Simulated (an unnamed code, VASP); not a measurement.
# SnSe in two plane-wave programs, part 2 of 2

Wanted: the spread between two codes on one cell, functional and k mesh. The cell is generated by rule, not measured, and may not be a known phase. The cell is taken from a series of runs on this material, whose earlier steps may have relaxed or scaled it; both programs get it as it stands.

VASP 6.6.1 and the unnamed code.

So far. Step 3 (unnamed code: single point, PBEsol): The run ends at a pressure of -0.29 GPa, with forces up to 0.18 eV/Å.

### Step 5. VASP: single point, PBEsol

Level of this step: PBEsol; plane waves and PAW (Sn_d, Se); invented cell (VASP).

With cell and atoms fixed, the geometry can't cause a difference; cores, projectors, grids and the points listed under the comparison can.

File INCAR:

```
SYSTEM = SnSe
PREC = Accurate
ENCUT = 500
EDIFF = 1E-06
NELM = 120
ISMEAR = 1
SIGMA = 0.15
LREAL = .FALSE.
ALGO = Normal
GGA = PS
NBANDS = 49
LORBIT = 11
LWAVE = .FALSE.
LCHARG = .FALSE.
ISIF = 2
LASPH = .TRUE.
GGA_COMPAT = .FALSE.
KPAR = 2
```

File POSCAR:

```
SnSe
1.0
    0.0000000000      0.0000000000     -6.6592634289
    6.6592634289      0.0000000000      0.0000000000
    3.3296317145     -6.6592634289     -3.3296317145
Sn Se
4 4
Direct
    0.5125162794      0.4874837206      0.0000000000
    0.9874837206      0.0125162794      0.0000000000
    0.2625162794      0.7625162794      0.5000000000
    0.7374837206      0.2374837206      0.5000000000
    0.6250000000      0.6250000000      0.2500000000
    0.1250000000      0.1250000000      0.2500000000
    0.3412124795      0.8412124794      0.8175750411
    0.9087875206      0.4087875205      0.6824249589
```

File KPOINTS:

```
Automatic mesh
0
Gamma
6 6 6
0 0 0
```

PAW data sets: Sn_d and Se (PBE family, release 64).

Launch:

```console
$ mpirun -np 2 vasp_std
```

Numbers of over 12 decimals in the logs are rounded to 6 here.

The program printed:

```text
[banner, memory and clock lines left out]
running    2 mpi-ranks, on    1 nodes
[...]
[... a notice as in an earlier step ...]

 LDA part: xc-table for (Slater+PW92), standard interpolation
 POSCAR, INCAR and KPOINTS ok, starting setup
[...]
entering main loop
       N       E                     dE             d eps       ncg     rms          rms(c)
DAV:   1     0.806572756150E+03    0.80657E+03   -0.35195E+04  2997   0.181E+03
DAV:   2     0.104133428319E+03   -0.70244E+03   -0.68367E+03  2964   0.502E+02
DAV:   3    -0.248289574802E+02   -0.12896E+03   -0.12278E+03  3601   0.191E+02
DAV:   4    -0.342338560882E+02   -0.94049E+01   -0.91950E+01  3391   0.509E+01
[...]
DAV:  12    -0.334058652986E+02   -0.27388E-04   -0.73434E-05  3718   0.397E-02    0.839E-03
DAV:  13    -0.334058678575E+02   -0.25589E-05   -0.15775E-05  3621   0.215E-02    0.283E-03
DAV:  14    -0.334058687573E+02   -0.89978E-06   -0.24529E-06  2556   0.772E-03
   1 F= -.33405869E+02 E0= -.33407017E+02  d E =0.344477E-02
```

Hardware: 2 MPI ranks of Intel Xeon 6975P-C (Granite Rapids), shared host.

Parts of OUTCAR (step 5):

```text
  Total       -1.3949032     -0.2703787     -1.3949032      0.0000000     -0.0000000      0.0000000
  in kB       -7.5679118     -1.4669136     -7.5679118      0.0000000     -0.0000000      0.0000000
  external PRESSURE =      -5.5342457 kB  Pullay stress =       0.0000000 kB

 POSITION                                       TOTAL-FORCE (eV/Angst)
 -----------------------------------------------------------------------------------
      3.24628      0.00000     -3.41298        -0.053635     -0.130604     -0.053635
      0.08335      0.00000     -6.57591         0.053635     -0.130604      0.053635
      6.74261     -3.32963     -3.41298         0.053635      0.130604     -0.053635
      3.24628     -3.32963     -6.57591        -0.053635      0.130604      0.053635
      4.99445     -1.66482     -4.99445         0.000000     -0.000000     -0.000000
      1.66482     -1.66482     -1.66482         0.000000     -0.000000     -0.000000
      8.32408     -5.44445     -4.99445         0.000000     -0.139568     -0.000000
      4.99445     -4.54445     -8.32408        -0.000000      0.139568      0.000000
 -----------------------------------------------------------------------------------
    total drift:                                0.000000     -0.000001      0.000000

  FREE ENERGIE OF THE ION-ELECTRON SYSTEM (eV)
  ---------------------------------------------------
  free  energy   TOTEN  =       -33.4058687573 eV

  energy  without entropy=      -33.4093135321  energy(sigma->0) =      -33.40701702

[... 2 parts as in an earlier step ...]

[... 1 further part left out ...]
[key lines of the parts left out:]
E-fermi :   2.8999
```

The run ends at a pressure of -0.55 GPa, with forces up to 0.15 eV/Å.

### Step 6. The unnamed code: single point, PBEsol

The same cell, functional, mesh and smearing now go to the unnamed code, which takes its cutoff from its data sets.

The cell is taken from a series of runs on this material, whose earlier steps may have relaxed or scaled it; both programs get it as it stands.

File input.yaml:

```yaml
crystal:
  lattice:
    - [0.0, 0.0, -6.6592634289]
    - [6.6592634289, 0.0, 0.0]
    - [3.3296317145, -6.6592634289, -3.3296317145]
  atoms:
    - { symbol: Sn, position: [0.5125162794, 0.4874837206, 0.0] }
    - { symbol: Sn, position: [-0.0125162794, 0.0125162794, 0.0] }
    - { symbol: Sn, position: [0.2625162794, 0.7625162794, 0.5] }
    - { symbol: Sn, position: [0.7374837206, 0.2374837206, 0.5] }
    - { symbol: Se, position: [0.625, 0.625, 0.25] }
    - { symbol: Se, position: [0.125, 0.125, 0.25] }
    - { symbol: Se, position: [0.3412124794, 0.8412124794, 0.8175750411] }
    - { symbol: Se, position: [0.9087875206, 0.4087875206, 0.6824249589] }
kpoints:
  mp_grid: { grid: [6, 6, 6] }
hamiltonian:
  xc: pbesol
scf:
  occupations: { method: methfessel_paxton, width: 0.15 }
output:
  forces: true
  stress: true
  eigenvalues: true
```

Launch:

```console
$ dft run input.yaml --threads 4 --pin off --max-ram 7168MiB --backend cpu --events-out ev --progress --plain --runs-dir out
```

The program printed:

```text
[...]
Crystal: 8 atoms, lattice volume = 295.310 Å³
Basis set: ecut = 420 eV, 5783 PW (Γ), exchange–correlation on 90×90×120 points (8 copies of the dense FFT grid, shifted against one another)
Bands: 72, of which v1, the nominal top of the filled ones, is band 60 counted from 1 (59 counted from 0)
Symmetry: 8 space group operations
[...]
k-points: 30 of 216 (time reversal used)
[...]
k-point 0: bands = [... 56 lower, 3.4302, 4.9154, 5.4166, 5.5127, 5.5127, 6.9962, 7.1624, 7.2468, ... 8 higher]
  k-point 1: bands = [... 56 lower, 3.6642, 4.8787, 5.3737, 5.3737, 5.4522, 6.5177, 6.6504, 6.8836, ... 8 higher]
  k-point 2: bands = [... 56 lower, 4.1220, 4.7444, 5.0705, 5.0705, 5.5592, 5.8388, 6.2570, 6.4414, ... 8 higher]
  k-point 29: bands = [... 56 lower, 3.8696, 3.9299, 4.4584, 4.4755, 7.2623, 7.2774, 7.4453, 7.5791, ... 8 higher]
[key lines of the parts left out:]
SCF converged after 9 iterations
Free energy (F): -45496.913808 eV
Fermi energy:    5.474694 eV
P = ⅓ Tr σ = -0.5717 GPa (-5.717 kbar)
```

Run time: 13 s. Hardware: 4 threads of Arm Neoverse V2, shared host.

The run ends at a pressure of -0.57 GPa, with forces up to 0.15 eV/Å.

### Step 7. Comparison

The two programs side by side:

```
      quantity  unnamed  VASP  difference
pressure (GPa)   -0.57  -0.55       -0.02
```

Forces (eV/Å; atoms numbered as in POSCAR):

```
atom         unnamed x, y, z            VASP x, y, z
 Sn1  -0.045, -0.134, -0.045  -0.054, -0.131, -0.054
 Sn2    0.045, -0.134, 0.045    0.054, -0.131, 0.054
 Sn3    0.045, 0.134, -0.045    0.054, 0.131, -0.054
 Sn4    -0.045, 0.134, 0.045    -0.054, 0.131, 0.054
 Se5     0.000, 0.000, 0.000     0.000, 0.000, 0.000
 Se6     0.000, 0.000, 0.000     0.000, 0.000, 0.000
 Se7    0.000, -0.148, 0.000    0.000, -0.140, 0.000
 Se8     0.000, 0.148, 0.000     0.000, 0.140, 0.000
```

The forces differ by 5.6 meV/Å r.m.s., which is 7.6 % of the r.m.s. force of 0.07 eV/Å (both taken over all components).

### Step 8. VASP: single point, PBEsol

With cell and atoms fixed, the geometry can't cause a difference; cores, projectors, grids and the points listed under the comparison can.

INCAR is that of step 5.

File POSCAR:

```
SnSe
1.0
    0.0000000000      0.0000000000     -6.6592634289
    6.6592634289      0.0000000000      0.0000000000
    3.3296317145     -6.6592634289     -3.3296317145
Sn Se
4 4
Direct
    0.5166883726      0.4833116274      0.0000000000
    0.9833116274      0.0166883726      0.0000000000
    0.2666883726      0.7666883726      0.5000000000
    0.7333116274      0.2333116274      0.5000000000
    0.6250000000      0.6250000000      0.2500000000
    0.1250000000      0.1250000000      0.2500000000
    0.3299499726      0.8299499726      0.8401000548
    0.9200500274      0.4200500274      0.6598999452
```

KPOINTS is that of step 5.

Launch:

```console
$ mpirun -np 2 vasp_std
```

The program printed:

```text
[... set-up lines as in an earlier step ...]
 entering main loop
       N       E                     dE             d eps       ncg     rms          rms(c)
DAV:   1     0.808175199752E+03    0.80818E+03   -0.35087E+04  2988   0.182E+03
DAV:   2     0.103633748754E+03   -0.70454E+03   -0.68499E+03  2972   0.502E+02
DAV:   3    -0.250115573463E+02   -0.12865E+03   -0.12264E+03  3570   0.191E+02
DAV:   4    -0.343484479370E+02   -0.93369E+01   -0.91616E+01  3365   0.511E+01
[...]
DAV:  12    -0.334420639855E+02   -0.27167E-04   -0.57360E-05  3765   0.388E-02    0.842E-03
DAV:  13    -0.334420707546E+02   -0.67691E-05   -0.14586E-05  3503   0.231E-02    0.290E-03
DAV:  14    -0.334420717349E+02   -0.98028E-06   -0.23389E-06  2563   0.816E-03
   1 F= -.33442072E+02 E0= -.33443728E+02  d E =0.496773E-02
```

Parts of OUTCAR (step 8):

```text
  Total       -2.3312410     -0.6049049     -2.3312410      0.0000000     -0.0000000      0.0000000
  in kB      -12.6479215     -3.2818527    -12.6479215      0.0000000     -0.0000000      0.0000000
  external PRESSURE =      -9.5258986 kB  Pullay stress =       0.0000000 kB

 POSITION                                       TOTAL-FORCE (eV/Angst)
 -----------------------------------------------------------------------------------
      3.21850      0.00000     -3.44076        -0.026752     -0.199476     -0.026752
      0.11113      0.00000     -6.54813         0.026752     -0.199476      0.026752
      6.77040     -3.32963     -3.44076         0.026752      0.199476     -0.026752
      3.21850     -3.32963     -6.54813        -0.026752      0.199476      0.026752
      4.99445     -1.66482     -4.99445         0.000000     -0.000000     -0.000000
      1.66482     -1.66482     -1.66482         0.000000     -0.000000     -0.000000
      8.32408     -5.59445     -4.99445         0.000000     -0.025376     -0.000000
      4.99445     -4.39445     -8.32408        -0.000000      0.025376      0.000000
 -----------------------------------------------------------------------------------
    total drift:                               -0.000005     -0.000000      0.000005

  FREE ENERGIE OF THE ION-ELECTRON SYSTEM (eV)
  ---------------------------------------------------
  free  energy   TOTEN  =       -33.4420717349 eV

  energy  without entropy=      -33.4470394614  energy(sigma->0) =      -33.44372764

[... 2 parts as in an earlier step ...]

[... 1 further part left out ...]
[key lines of the parts left out:]
E-fermi :   2.7487
```

The run ends at a pressure of -0.95 GPa, with forces up to 0.20 eV/Å.

### Step 9. The unnamed code: single point, PBEsol

The same cell, functional, mesh and smearing now go to the unnamed code, which takes its cutoff from its data sets.

The cell is taken from a series of runs on this material, whose earlier steps may have relaxed or scaled it; both programs get it as it stands.

input.yaml, the sections that differ from step 6:

```yaml
crystal:
  lattice:
    - [0.0, 0.0, -6.6592634289]
    - [6.6592634289, 0.0, 0.0]
    - [3.3296317145, -6.6592634289, -3.3296317145]
  atoms:
    - { symbol: Sn, position: [0.5166883726, 0.4833116274, 0.0] }
    - { symbol: Sn, position: [-0.0166883726, 0.0166883726, 0.0] }
    - { symbol: Sn, position: [0.2666883726, 0.7666883726, 0.5] }
    - { symbol: Sn, position: [0.7333116274, 0.2333116274, 0.5] }
    - { symbol: Se, position: [0.625, 0.625, 0.25] }
    - { symbol: Se, position: [0.125, 0.125, 0.25] }
    - { symbol: Se, position: [0.3299499726, 0.8299499726, 0.8401000548] }
    - { symbol: Se, position: [0.9200500274, 0.4200500274, 0.6598999452] }
# kpoints, hamiltonian, scf, output: as in step 6
```

Launch:

```console
$ dft run input.yaml --threads 4 --pin off --max-ram 7168MiB --backend cpu --events-out ev --progress --plain --runs-dir out
```

The program printed:

```text
[...]
Crystal: 8 atoms, lattice volume = 295.310 Å³
Basis set: ecut = 420 eV, 5783 PW (Γ), exchange–correlation on 90×90×120 points (8 copies of the dense FFT grid, shifted against one another)
Bands: 72, of which v1, the nominal top of the filled ones, is band 60 counted from 1 (59 counted from 0)
Symmetry: 8 space group operations
[...]
k-points: 30 of 216 (time reversal used)
[...]
k-point 0: bands = [... 56 lower, 3.5152, 4.8306, 5.3044, 5.3646, 5.3646, 6.8604, 7.1176, 7.2112, ... 8 higher]
  k-point 1: bands = [... 56 lower, 3.7375, 4.7787, 5.2447, 5.2447, 5.3414, 6.5096, 6.6501, 6.8702, ... 8 higher]
  k-point 2: bands = [... 56 lower, 4.1242, 4.6484, 4.9682, 4.9682, 5.4659, 5.8392, 6.4002, 6.4417, ... 8 higher]
  k-point 29: bands = [... 56 lower, 3.8649, 3.9578, 4.4793, 4.4847, 7.0695, 7.0892, 7.2538, 7.2932, ... 8 higher]
[key lines of the parts left out:]
SCF converged after 9 iterations
Free energy (F): -45496.950447 eV
Fermi energy:    5.323026 eV
P = ⅓ Tr σ = -0.9713 GPa (-9.713 kbar)
```

Elapsed: 12 s, on 4 threads of Arm Neoverse V2, shared host.

The run ends at a pressure of -0.97 GPa, with forces up to 0.21 eV/Å.

### Step 10. Differences

Compared:

```
      quantity  unnamed  VASP  difference
pressure (GPa)   -0.97  -0.95       -0.02
```

Forces (eV/Å; atoms numbered as in POSCAR):

```
atom         unnamed x, y, z            VASP x, y, z
 Sn1  -0.016, -0.204, -0.016  -0.027, -0.199, -0.027
 Sn2    0.016, -0.204, 0.016    0.027, -0.199, 0.027
 Sn3    0.016, 0.204, -0.016    0.027, 0.199, -0.027
 Sn4    -0.016, 0.204, 0.016    -0.027, 0.199, 0.027
 Se5     0.000, 0.000, 0.000     0.000, 0.000, 0.000
 Se6     0.000, 0.000, 0.000     0.000, 0.000, 0.000
 Se7    0.000, -0.033, 0.000    0.000, -0.025, 0.000
 Se8     0.000, 0.033, 0.000     0.000, 0.025, 0.000
```

The forces differ by 6.7 meV/Å r.m.s., which is 8.0 % of the r.m.s. force of 0.08 eV/Å (both taken over all components).

### Step 11. Summary of results

- r.m.s. force difference (single point, PBEsol): 4.8 meV/Å
- r.m.s. force difference (single point, PBEsol): 5.6 meV/Å
- r.m.s. force difference (single point, PBEsol): 6.7 meV/Å

The r.m.s. force difference is 6.7 meV/Å (single point, PBEsol), within the 12 meV/Å picked in this series as the mark of a large difference. 4 further runs on this material are not shown. How closely two codes agree says nothing of how well the functional describes the real material.

[Lines on the potential files, build, host, timing and source positions are cut from VASP's logs without a mark.]

[Logs are printed without paths, hosts, clocks, repeated set-up lines and the standing remarks that a program may print on its own settings, such as how far it seeks lower states.]

[Hosts, paths, dates, database ids (printed as entryN), source tags and the programs' standing remarks are cut or masked in the printed files.]
